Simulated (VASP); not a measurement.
# KGeH3 (Pm-3m) in VASP: further runs

The runs below take KGeH3 through single point, relaxation of cell and atoms, with LDA.

All numbers are computed with VASP 6.6.1; they aren't measurements. Logs are shortened: lines on timing, memory, paths and dates and some standing lists are left out, and cuts for length are marked.

## Step 1: The cell of the first run

It takes space group Pm-3m (No. 221, cubic). Conventional cell: a = 3.928 Å, b = 3.928 Å, c = 3.928 Å, α = 90.00°, β = 90.00°, γ = 90.00°. K (site symmetry m-3m) has 12 H at 2.78 Å and 8 Ge at 3.40 Å within 3.7 Å. Ge (site symmetry m-3m) has 6 H at 1.96 Å within 2.6 Å. H (site symmetry 4/mmm) has 2 Ge at 1.96 Å within 2.6 Å.

## Step 2: Single point, LDA

Contents of INCAR:

```
SYSTEM = KGeH3
ALGO = Normal
EDIFF = 1E-6
ENCUT = 520
GGA = CA
ISIF = 2
ISMEAR = 0
LASPH = .TRUE.
LCHARG = .FALSE.
LREAL = .FALSE.
LWAVE = .FALSE.
NBANDS = 21
NELM = 80
PREC = Accurate
SIGMA = 0.1
```

Contents of KPOINTS:

```
k-points
0
G
  10 10 10
  0 0 0
```

Contents of POSCAR:

```
KGeH3
1.0
    3.9280846229      0.0000000000      0.0000000000
    0.0000000000      3.9280846229      0.0000000000
    0.0000000000      0.0000000000      3.9280846229
K Ge H
1 1 3
Direct
    0.0000000000      0.0000000000      0.0000000000
    0.5000000000      0.5000000000      0.5000000000
    0.5000000000      0.5000000000      0.0000000000
    0.5000000000      0.0000000000      0.5000000000
    0.0000000000      0.5000000000      0.5000000000
```

Potentials or basis: VASP PAW LDA potentials, release 64 (K_sv, Ge_d, H).

Launch:

```bash
$ cat potpaw_LDA.64/K_sv/POTCAR potpaw_LDA.64/Ge_d/POTCAR potpaw_LDA.64/H/POTCAR > POTCAR
$ mpirun -np 1 vasp_std > vasp.out
```

OUTCAR:

```text
SYSTEM = KGeH3
   EDIFF = 1E-6
   ENCUT = 520
   GGA = CA
   ISIF = 2
   ISMEAR = 0
   LASPH = .TRUE.
   LREAL = .FALSE.
   NELM = 80
   PREC = Accurate

 ion  position               nearest neighbor table
   1  0.000  0.000  0.000-
   2  0.500  0.500  0.500-
   3  0.500  0.500  0.000-
   4  0.500  0.000  0.500-
   5  0.000  0.500  0.500-

  LATTYP: Found a simple cubic cell.
 ALAT       =     3.9280846229

  Lattice vectors:

 A1 = (   3.9280846229,   0.0000000000,   0.0000000000)
 A2 = (   0.0000000000,   3.9280846229,   0.0000000000)
 A3 = (   0.0000000000,   0.0000000000,   3.9280846229)

Analysis of symmetry for initial positions (statically):
=====================================================================
 Subroutine PRICEL returns:
 Original cell was already a primitive cell.

 Routine SETGRP: Setting up the symmetry group for a
 simple cubic supercell.

 Subroutine GETGRP returns: Found 48 space group operations
 (whereof 48 operations were pure point group operations)
 out of a pool of 48 trial point group operations.

The static configuration has the point symmetry O_h .

Analysis of symmetry for dynamics (positions and initial velocities):
=====================================================================
 Subroutine PRICEL returns:
 Original cell was already a primitive cell.

 Routine SETGRP: Setting up the symmetry group for a
 simple cubic supercell.

 Subroutine GETGRP returns: Found 48 space group operations
 (whereof 48 operations were pure point group operations)
 out of a pool of 48 trial point group operations.

The dynamic configuration has the point symmetry O_h .

 Subroutine INISYM returns: Found 48 space group operations
 (whereof 48 operations are pure point group operations),
 and found     1 'primitive' translations

----------------------------------------------------------------------------------------

                                     Primitive cell

  volume of cell :      60.6098

  direct lattice vectors                    reciprocal lattice vectors
     3.928084623  0.000000000  0.000000000     0.254577000  0.000000000  0.000000000
     0.000000000  3.928084623  0.000000000     0.000000000  0.254577000  0.000000000
     0.000000000  0.000000000  3.928084623     0.000000000  0.000000000  0.254577000

  length of vectors
     3.928084623  3.928084623  3.928084623     0.254577000  0.254577000  0.254577000

  position of ions in fractional coordinates (direct lattice)
     0.000000000  0.000000000  0.000000000
     0.500000000  0.500000000  0.500000000
     0.500000000  0.500000000  0.000000000
     0.500000000  0.000000000  0.500000000
     0.000000000  0.500000000  0.500000000

  ion indices of the primitive-cell ions
   primitive index   ion index
                 1           1
                 2           2
                 3           3
                 4           4
                 5           5

----------------------------------------------------------------------------------------

 KPOINTS: k-points

Automatic generation of k-mesh.
 Grid dimensions read from file:
 generate k-points for:   10   10   10

 Generating k-lattice:

  Cartesian coordinates                     Fractional coordinates (reciprocal lattice)
     0.025457700  0.000000000  0.000000000     0.100000000  0.000000000  0.000000000
     0.000000000  0.025457700  0.000000000     0.000000000  0.100000000  0.000000000
     0.000000000  0.000000000  0.025457700     0.000000000  0.000000000  0.100000000

  Length of vectors
     0.025457700  0.025457700  0.025457700

  Shift w.r.t. Gamma in fractional coordinates (k-lattice)
     0.000000000  0.000000000  0.000000000

 Subroutine IBZKPT returns following result:
 ===========================================

 Found     56 irreducible k-points:

 Following reciprocal coordinates:
            Coordinates               Weight
  0.000000  0.000000  0.000000      1.000000
  0.100000  0.000000  0.000000      6.000000
  0.200000  0.000000  0.000000      6.000000
  0.300000  0.000000  0.000000      6.000000
  0.400000  0.000000  0.000000      6.000000
  0.500000  0.000000  0.000000      3.000000
[... 16 lines left out ...]
  0.200000  0.100000  0.100000     24.000000
  0.300000  0.100000  0.100000     24.000000
 [... further k-points ...]
   k-points           NKPTS =     56   k-points in BZ     NKDIM =     56   number of bands    NBANDS=     21
   number of dos      NEDOS =    301   number of ions     NIONS =      5
   total plane-waves  NPLWV =  27000
   dimension x,y,z NGX =    30 NGY =   30 NGZ =   30
   dimension x,y,z NGXF=    60 NGYF=   60 NGZF=   60
   ions per type =               1   1   3
   NGX,Y,Z   is equivalent  to a cutoff of  12.70, 12.70, 12.70 a.u.
   NGXF,Y,Z  is equivalent  to a cutoff of  25.39, 25.39, 25.39 a.u.
 SYSTEM =  KGeH3
   PREC   = accura    normal or accurate (medium, high low for compatibility)
   ISTART =      0    job   : 0-new  1-cont  2-samecut
   ICHARG =      2    charge: 1-file 2-atom 10-const
   ISPIN  =      1    spin polarized calculation?
   LNONCOLLINEAR =      F non collinear calculations
   LSORBIT =      F    spin-orbit coupling
   LASPH  =      T    aspherical Exc in radial PAW
   ENCUT  =  520.0 eV  38.22 Ry    6.18 a.u.   7.30  7.30  7.30*2*pi/ulx,y,z
   NELM   =     80;   NELMIN=  2; NELMDL= -5     # of ELM steps
   EDIFF  = 0.1E-05   stopping-criterion for ELM
   LREAL  =      F    real-space projection
   EDIFFG = 0.1E-04   stopping-criterion for IOM
   NSW    =      0    number of steps for IOM
   IBRION =     -1    ionic relax: 0-MD 1-quasi-New 2-CG
   NFREE  =      0    steps in history (QN), initial steepest desc. (CG)
   ISIF   =      2    stress and relaxation
   ISYM   =      2    0-nonsym 1-usesym 2-fastsym
   POTIM  = 0.5000    time-step for ionic-motion
   TEBEG  =    0.0;   TEEND  =   0.0 temperature during run
   PSTRESS=    0.0 pullay stress
   NELECT =      26.0000    total number of electrons
   NUPDOWN=      -1.0000    fix difference up-down
   EMIN   =  10.00;   EMAX   =-10.00  energy-range for DOS
   EFERMI =   0.00;   METHOD = LEGACY
   ISMEAR =     0;   SIGMA  =   0.10  broadening in eV -4-tet -1-fermi 0-gaus
   EFERMI_NEDOS =   21; number of points for ismear=-14 and -15
   IALGO  =     38    algorithm
   IMIX   =      4    mixing-type and parameters
     AMIX     =   0.40;   BMIX     =  1.00
     AMIX_MAG =   1.60;   BMIX_MAG =  1.00
  volume/ion in A,a.u.               =      12.12        81.80
  Fermi-wavevector in a.u.,A,eV,Ry     =   1.234673  2.333193 20.740942  1.524416
  Thomas-Fermi vector in A             =   2.369353
   LORBIT       =      0    0 simple, 1 ext, 2 COOP (PROOUT), +10 PAW based schemes
   GGA     = CA    functional components
   LHFCALC =     F    Hartree Fock is set to
   AEXX    =    0.0000 exact exchange contribution
   IVDW    =     0    specifies the selected vdW correction
   LEPSILON=     F    determine dielectric tensor
   LRPA    =     F    only Hartree local field effects (RPA)
 non-spin polarized calculation
 Gauss-broadening in eV      SIGMA  =   0.10
  energy-cutoff  :      520.00
  volume of cell :       60.61
 maximum number of plane-waves:      1654
 NGX is ok and might be reduce to    30
   NGX = 15   NGY = 15   NGZ = 15

 number of electron      26.0000023 magnetization

 Free energy of the ion-electron system (eV)
  ---------------------------------------------------
  ext. energy  EPLUGINS =         0.00000000
  ---------------------------------------------------
  free energy    TOTEN  =       -16.74703465 eV

  energy without entropy =      -16.73732716  energy(sigma->0) =      -16.74218090

 E-fermi :   3.1726     XC(G=0):  -9.7959

 val. band max:        3.1724144364   @ k =   0.5000   0.1000   0.0000
 cond. band min:       3.1763228715   @ k =   0.4000   0.0000   0.0000
 fundamental gap:      0.0039084351
 Fermi energy:         3.1726078283

 k-point     1 :       0.0000    0.0000    0.0000
  band No.  band energies     occupation
      1     -27.6641      2.00000
      2     -21.7434      2.00000
      3     -21.7434      2.00000
      4     -21.7170      2.00000
      5     -21.7170      2.00000
      6     -21.7170      2.00000
[... 13 lines left out ...]
     20       9.9136      0.00000
     21       9.9136      0.00000

 k-point     2 :       0.1000    0.0000    0.0000
  band No.  band energies     occupation
      1     -27.6623      2.00000
      2     -21.7434      2.00000
      3     -21.7420      2.00000
      4     -21.7173      2.00000
      5     -21.7173      2.00000
      6     -21.7170      2.00000
[... 13 lines left out ...]
     20       9.8514      0.00000
     21       9.9546      0.00000

 k-point     3 :       0.2000    0.0000    0.0000
  band No.  band energies     occupation
      1     -27.6576      2.00000
      2     -21.7433      2.00000
      3     -21.7385      2.00000
      4     -21.7178      2.00000
      5     -21.7178      2.00000
      6     -21.7170      2.00000
[... 13 lines left out ...]
     20       9.7595      0.00000
     21      10.0677      0.00000

 k-point     4 :       0.3000    0.0000    0.0000
  band No.  band energies     occupation
      1     -27.6517      2.00000
      2     -21.7432      2.00000
      3     -21.7340      2.00000
      4     -21.7185      2.00000
      5     -21.7185      2.00000
      6     -21.7169      2.00000
[... 13 lines left out ...]
     20       9.7960      0.00000
     21      10.2206      0.00000

 k-point     5 :       0.4000    0.0000    0.0000
  band No.  band energies     occupation
      1     -27.6470      2.00000
      2     -21.7432      2.00000
      3     -21.7304      2.00000
      4     -21.7190      2.00000
      5     -21.7190      2.00000
      6     -21.7169      2.00000
[... 13 lines left out ...]
     20      10.1522      0.00000
     21      10.3575      0.00000

 k-point     6 :       0.5000    0.0000    0.0000
  band No.  band energies     occupation
      1     -27.6452      2.00000
      2     -21.7431      2.00000
      3     -21.7291      2.00000
      4     -21.7193      2.00000
      5     -21.7193      2.00000
      6     -21.7169      2.00000
[... 13 lines left out ...]
     20      10.4758      0.00000
     21      10.5642      0.00000

 k-point     7 :       0.1000    0.1000    0.0000
  band No.  band energies     occupation
      1     -27.6605      2.00000
      2     -21.7427      2.00000
      3     -21.7413      2.00000
      4     -21.7175      2.00000
      5     -21.7173      2.00000
      6     -21.7172      2.00000
[... 13 lines left out ...]
     20       9.9695      0.00000
     21      10.2274      0.00000
[... 291 lines left out ...]
      1     -27.6299      2.00000
      2     -21.7364      2.00000
      3     -21.7224      2.00000
      4     -21.7204      2.00000
      5     -21.7190      2.00000
      6     -21.7187      2.00000
[... 13 lines left out ...]
     20      11.2861      0.00000
     21      11.5069      0.00000

 k-point    21 :       0.5000    0.5000    0.0000
  band No.  band energies     occupation
      1     -27.6282      2.00000
      2     -21.7360      2.00000
      3     -21.7214      2.00000
      4     -21.7206      2.00000
      5     -21.7189      2.00000
      6     -21.7189      2.00000
[... 13 lines left out ...]
     20      11.0611      0.00000
     21      11.3377      0.00000

 k-point    22 :       0.1000    0.1000    0.1000
  band No.  band energies     occupation
      1     -27.6587      2.00000
      2     -21.7413      2.00000
      3     -21.7413      2.00000
      4     -21.7174      2.00000
      5     -21.7174      2.00000
      6     -21.7174      2.00000
[... 13 lines left out ...]
     20       9.7867      0.00000
     21      10.5246      0.00000

 k-point    23 :       0.2000    0.1000    0.1000
  band No.  band energies     occupation
      1     -27.6541      2.00000
      2     -21.7413      2.00000
      3     -21.7377      2.00000
      4     -21.7180      2.00000
      5     -21.7179      2.00000
      6     -21.7174      2.00000
[... 13 lines left out ...]
     20       9.9224      0.00000
     21      10.3312      0.00000

 k-point    24 :       0.3000    0.1000    0.1000
  band No.  band energies     occupation
      1     -27.6484      2.00000
      2     -21.7412      2.00000
      3     -21.7333      2.00000
      4     -21.7187      2.00000
      5     -21.7186      2.00000
      6     -21.7173      2.00000
[... 13 lines left out ...]
     20      10.0220      0.00000
     21      10.5880      0.00000

 [... further k-points ...]
[... 5 lines left out ...]
  --------------------------------------------------------------------------------------
  -------------------------------------------------------------------------------------
  Total        0.0316440      0.0316440      0.0316440      0.0000000      0.0000000     -0.0000000
  in kB        0.8364876      0.8364876      0.8364876      0.0000000      0.0000000     -0.0000000
  external PRESSURE =       0.8364876 kB  Pullay stress =       0.0000000 kB

 VOLUME and BASIS-vectors are now :
 -----------------------------------------------------------------------------
  energy-cutoff  :      520.00
  volume of cell :       60.61
      direct lattice vectors                 reciprocal lattice vectors
     3.928084623  0.000000000  0.000000000     0.254577000  0.000000000  0.000000000
     0.000000000  3.928084623  0.000000000     0.000000000  0.254577000  0.000000000
     0.000000000  0.000000000  3.928084623     0.000000000  0.000000000  0.254577000

 POSITION                                       TOTAL-FORCE (eV/Angst)
 -----------------------------------------------------------------------------------
      0.00000      0.00000      0.00000         0.000000      0.000000      0.000000
      1.96404      1.96404      1.96404         0.000000      0.000000      0.000000
      1.96404      1.96404      0.00000         0.000000      0.000000      0.000000
      1.96404      0.00000      1.96404         0.000000      0.000000      0.000000
      0.00000      1.96404      1.96404         0.000000      0.000000      0.000000
 -----------------------------------------------------------------------------------
    total drift:                                0.000000      0.000000      0.000000

  FREE ENERGIE OF THE ION-ELECTRON SYSTEM (eV)
  ---------------------------------------------------
  free  energy   TOTEN  =       -16.7470346477 eV

  energy  without entropy=      -16.7373271619  energy(sigma->0) =      -16.74218090
```

It took 30 s on 1 thread of AMD EPYC 9R45 (Zen 5), shared host; peak memory 0.17 GiB.

Results:

| Item | Value |
| --- | --- |
| Free energy | -16.7470 eV |
| Pressure | 0.1 GPa |
| Band gap on the k mesh | zero (bands 13 and 14 overlap by 0.04 eV) |

## Step 3: Relaxation of cell and atoms, LDA

This run uses another cell than the first one, of 12.20 Å³/atom.

Contents of INCAR:

```
ALGO = Normal ; EDIFF = 1E-6
EDIFFG = -0.005 ; ENCUT = 600
GGA = CA ; IBRION = 2
ISIF = 3 ; ISMEAR = 0
LASPH = T ; LCHARG = F
LREAL = F ; LWAVE = F
NELM = 80 ; NSW = 100
PREC = Accurate ; SIGMA = 0.1
```

Contents of KPOINTS:

```
k-points
0
Gamma
  10 10 10
```

POSCAR, as its differences from that of step 2:

```diff
@@ -2,5 +2,5 @@
 1.0
-    3.9280846229      0.0000000000      0.0000000000
-    0.0000000000      3.9280846229      0.0000000000
-    0.0000000000      0.0000000000      3.9280846229
+    3.9359988030      0.0000000000      0.0000000000
+    0.0000000000      3.9359988030      0.0000000000
+    0.0000000000      0.0000000000      3.9359988030
 K Ge H
```

Potentials or basis: VASP PAW LDA potentials, release 64 (K_sv, Ge_d, H).

Launch:

```bash
$ cat potpaw_LDA.64/K_sv/POTCAR potpaw_LDA.64/Ge_d/POTCAR potpaw_LDA.64/H/POTCAR > POTCAR
$ mpirun -np 1 vasp_std > vasp.out
```

Wall time 38 s (1 thread of AMD EPYC 9R45 (Zen 5), shared host); peak memory 0.18 GiB.

Results (log left out):

```
Free energy                           : -16.7482 eV
Relaxed volume                        : 12.18 Å³/atom
Relaxed cell                          : a = 3.935 Å, b = 3.935 Å, c = 3.935 Å, α = 90.00°, β = 90.00°, γ = 90.00°
Space group after relaxing (to 0.1 Å) : Pm-3m (No. 221)
Energy gained by relaxing             : 0.0 meV/atom
Ionic steps                           : 2
Pressure after relaxing               : 0.0 GPa
Band gap on the k mesh                : zero (bands 13 and 14 overlap by 0.03 eV)
```

Final structure:
```xyz
5
Lattice="3.9345 0.0000 0.0000 0.0000 3.9345 0.0000 0.0000 0.0000 3.9345" Properties=species:S:1:pos:R:3 pbc="T T T"
K     0.0000    0.0000    0.0000
Ge    1.9673    1.9673    1.9673
H     1.9673    1.9673    0.0000
H     1.9673    0.0000    1.9673
H     0.0000    1.9673    1.9673
```

Levels at points of the mesh, in eV from the Fermi level:
```tsv
k point	band 10	band 11	band 12	band 13	band 14	band 15	band 16	band 17
(0.00, 0.00, 0.00)	-11.36	-2.87	-2.87	0.04	0.04	0.04	2.25	5.80
(0.50, 0.00, 0.00)	-9.97	-6.60	-2.35	0.00	0.00	1.59	3.32	5.29
(0.50, 0.50, 0.00)	-9.41	-5.77	-5.77	-0.18	1.01	1.11	4.46	4.46
(0.50, 0.50, 0.50)	-7.81	-6.00	-6.00	-6.00	3.38	3.38	3.38	8.03
```
